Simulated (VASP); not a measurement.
Output of a VASP run:

File OSZICAR:
```
       N       E                     dE             d eps       ncg     rms          rms(c)
DAV:   1     0.503999070660E+03    0.50400E+03   -0.32767E+04   536   0.896E+02
DAV:   2    -0.279117308999E+02   -0.53191E+03   -0.51425E+03   672   0.191E+02
DAV:   3    -0.752939239684E+02   -0.47382E+02   -0.46895E+02   602   0.619E+01
DAV:   4    -0.773549472467E+02   -0.20610E+01   -0.20502E+01   768   0.112E+01
DAV:   5    -0.773816669245E+02   -0.26720E-01   -0.26679E-01   648   0.155E+00    0.140E+01
DAV:   6    -0.762501818610E+02    0.11315E+01   -0.32996E+00   688   0.470E+00    0.917E+00
DAV:   7    -0.762207346596E+02    0.29447E-01   -0.10470E+00   616   0.285E+00    0.206E+00
DAV:   8    -0.762225676752E+02   -0.18330E-02   -0.66029E-02   752   0.818E-01    0.561E-01
DAV:   9    -0.762259866562E+02   -0.34190E-02   -0.12896E-02   616   0.373E-01    0.180E-01
DAV:  10    -0.762270816591E+02   -0.10950E-02   -0.23539E-03   712   0.149E-01    0.823E-02
DAV:  11    -0.762275578496E+02   -0.47619E-03   -0.53984E-04   640   0.851E-02    0.358E-02
DAV:  12    -0.762276777896E+02   -0.11994E-03   -0.16676E-04   624   0.437E-02    0.180E-02
DAV:  13    -0.762276993782E+02   -0.21589E-04   -0.28216E-05   616   0.184E-02    0.701E-03
DAV:  14    -0.762277047144E+02   -0.53362E-05   -0.10060E-05   712   0.959E-03    0.221E-03
DAV:  15    -0.762277055624E+02   -0.84795E-06   -0.76787E-07   392   0.359E-03
   1 F= -.76227706E+02 E0= -.76227706E+02  d E =-.900036E-12
```

File OUTCAR:
```
------------------------ aborting loop because EDIFF is reached ----------------------------------------
  FORCE on cell =-STRESS in cart. coord.  units (eV):
  Direction    XX          YY          ZZ          XY          YZ          ZX
  --------------------------------------------------------------------------------------
  Total        4.7506560      5.9181530      3.0989853      0.0000000      0.0000000      0.3574496
  in kB       13.1525550     16.3848597      8.5797782      0.0000000      0.0000000      0.9896265
  external PRESSURE =      12.7057310 kB  Pullay stress =       0.0000000 kB
  volume of cell :      578.70
      direct lattice vectors                 reciprocal lattice vectors
     4.535587000  0.000000000  0.000000000     0.220478628  0.000000000  0.080358791
     0.000000000 10.480487000  0.000000000     0.000000000  0.095415413  0.000000000
    -4.437169000  0.000000000 12.174162000     0.000000000  0.000000000  0.082141177
 POSITION                                       TOTAL-FORCE (eV/Angst)
 -----------------------------------------------------------------------------------
      0.55649      2.06864      3.20631        -0.079311     -0.002151     -0.098296
     -0.45808      8.41185      8.96785         0.079311      0.002151      0.098296
      1.76051      7.30888      2.88077         0.079311     -0.002151      0.098296
     -1.66209      3.17160      9.29339        -0.079311      0.002151     -0.098296
     -1.65806      3.37367      5.90374        -0.116694      0.063417     -0.070458
      1.75648      7.10682      6.27042         0.116694     -0.063417      0.070458
      3.97506      8.61391      0.18334         0.116694      0.063417      0.070458
     -3.87665      1.86657     11.99082        -0.116694     -0.063417     -0.070458
      2.16216      1.30220      4.88062         0.131339     -0.028588      0.086703
     -2.06374      9.17829      7.29354        -0.131339      0.028588     -0.086703
      0.15485      6.54244      1.20646        -0.131339     -0.028588     -0.086703
     -0.05643      3.93804     10.96770         0.131339      0.028588      0.086703
     -0.10165      4.19618      4.19010         0.028948      0.078818     -0.011947
      0.20007      6.28431      7.98406        -0.028948     -0.078818      0.011947
      2.41865      9.43642      1.89698        -0.028948      0.078818      0.011947
     -2.32023      1.04407     10.27718         0.028948     -0.078818     -0.011947
      1.95781      3.07697      1.45566         0.029651      0.048286      0.117533
     -1.85939      7.40352     10.71850        -0.029651     -0.048286     -0.117533
      0.35920      8.31721      4.63142        -0.029651      0.048286     -0.117533
     -0.26078      2.16328      7.54275         0.029651     -0.048286      0.117533
 -----------------------------------------------------------------------------------
    total drift:                                0.000000     -0.000000      0.000000
  FREE ENERGIE OF THE ION-ELECTRON SYSTEM (eV)
  ---------------------------------------------------
  free  energy   TOTEN  =       -76.2277055624 eV

  energy  without entropy=      -76.2277055624  energy(sigma->0) =      -76.22770556
```
(Selected blocks of OUTCAR.)

### POSCAR
```
As2Se3
1
    4.5355870000     0.0000000000     0.0000000000
    0.0000000000    10.4804870000     0.0000000000
   -4.4371690000     0.0000000000    12.1741620000
As Se
8 12
Direct
  0.3803500000   0.1973800000   0.2633700000
  0.6196500000   0.8026200000   0.7366300000
  0.6196500000   0.6973800000   0.2366300000
  0.3803500000   0.3026200000   0.7633700000
  0.1088500000   0.3219000000   0.4849400000
  0.8911500000   0.6781000000   0.5150600000
  0.8911500000   0.8219000000   0.0150600000
  0.1088500000   0.1781000000   0.9849400000
  0.8689100000   0.1242500000   0.4009000000
  0.1310900000   0.8757500000   0.5991000000
  0.1310900000   0.6242500000   0.0991000000
  0.8689100000   0.3757500000   0.9009000000
  0.3143000000   0.4003800000   0.3441800000
  0.6857000000   0.5996200000   0.6558200000
  0.6857000000   0.9003800000   0.1558200000
  0.3143000000   0.0996200000   0.8441800000
  0.5486300000   0.2935900000   0.1195700000
  0.4513700000   0.7064100000   0.8804300000
  0.4513700000   0.7935900000   0.3804300000
  0.5486300000   0.2064100000   0.6195700000
```

Problem. Reconstruct the remaining input files.

Solution. This is not unique; one that fits is the input of the run itself, revPBE GGA, plane waves, VASP's PBE PAW potentials (set 64).

INCAR:
```
# general
SYSTEM   =  As2Se3
PREC     =  Accurate
ENCUT    =  300
LREAL    =  Auto
LASPH    =  .TRUE.   # aspherical one-centre terms

# electronic loop
EDIFF    =  1E-6
NELM     =  100   # most electronic steps
ALGO     =  Normal   # blocked Davidson
LMAXMIX  =  4   # l cut-off of mixed one-centre charges

# smearing
ISMEAR   =  0
SIGMA    =  0.05   # width (eV)

# functional
GGA      =  RE   # revPBE

# ions
ISIF     =  2

# output
LWAVE    =  .FALSE.
LCHARG   =  .FALSE.
```

**KPOINTS**
```
Automatic mesh
0
Gamma
3 2 1
0 0 0
```

POTCAR, in this order: As Se (PBE.64 set). Program: vasp_std.

The structure comes from a computed database's As2Se3 entry, a phase known from measurement. The cell was not relaxed at this level. The k-mesh is coarse (spacing up to 0.52 per Å, 2π included), so the numbers may not be converged in it.
